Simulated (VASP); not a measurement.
OSZICAR of a VASP run on SnS2 (1T layered):

### OSZICAR
```
       N       E                     dE             d eps       ncg     rms          rms(c)
DAV:   1     0.196789387951E+03    0.19679E+03   -0.11657E+04  1198   0.173E+03
DAV:   2     0.903006426735E+01   -0.18776E+03   -0.18456E+03  1327   0.386E+02
DAV:   3    -0.127698418547E+02   -0.21800E+02   -0.21430E+02  1495   0.125E+02
DAV:   4    -0.134909445907E+02   -0.72110E+00   -0.72036E+00  1504   0.243E+01
DAV:   5    -0.135103323035E+02   -0.19388E-01   -0.19385E-01  1864   0.390E+00    0.837E+00
DAV:   6    -0.129187825249E+02    0.59155E+00   -0.17389E+00  1835   0.135E+01    0.599E+00
DAV:   7    -0.128846927733E+02    0.34090E-01   -0.34853E-01  1541   0.393E+00    0.238E+00
DAV:   8    -0.128832936646E+02    0.13991E-02   -0.31051E-02  1655   0.162E+00    0.657E-01
DAV:   9    -0.128834916918E+02   -0.19803E-03   -0.56432E-03  1580   0.491E-01    0.185E-01
DAV:  10    -0.128835360590E+02   -0.44367E-04   -0.11288E-03  1532   0.216E-01    0.777E-02
DAV:  11    -0.128835817387E+02   -0.45680E-04   -0.16675E-04  1458   0.117E-01    0.300E-02
DAV:  12    -0.128835865035E+02   -0.47648E-05   -0.11962E-05  1710   0.343E-02    0.154E-02
DAV:  13    -0.128835902879E+02   -0.37843E-05   -0.53186E-06  1368   0.212E-02    0.610E-03
DAV:  14    -0.128835908033E+02   -0.51539E-06   -0.72651E-07  1619   0.610E-03    0.142E-03
DAV:  15    -0.128835908651E+02   -0.61851E-07   -0.10616E-07  1117   0.248E-03
   1 F= -.12883591E+02 E0= -.12883591E+02  d E =-.451144E-12
```

**Question.** Which electronic solver shows in the log?

**Answer.** It is blocked Davidson (ALGO = Normal, or the opening steps of other solvers). The INCAR had ALGO = Normal.

**Question.** Can the final energy be trusted as converged?

**Answer.** The calculation finished and met its thresholds. It stopped with EDIFF = 1E-7, NELM = 100 (PBE GGA, plane waves, VASP's PBE PAW potentials (set 64)). Without a dispersion term in the relaxation, distances and binding between the weakly bound layers, chains or molecules are unreliable, and so is what depends on them.

The compound is SnS2 in the 1T layered structure. This cell was strained or had an atom moved on purpose.
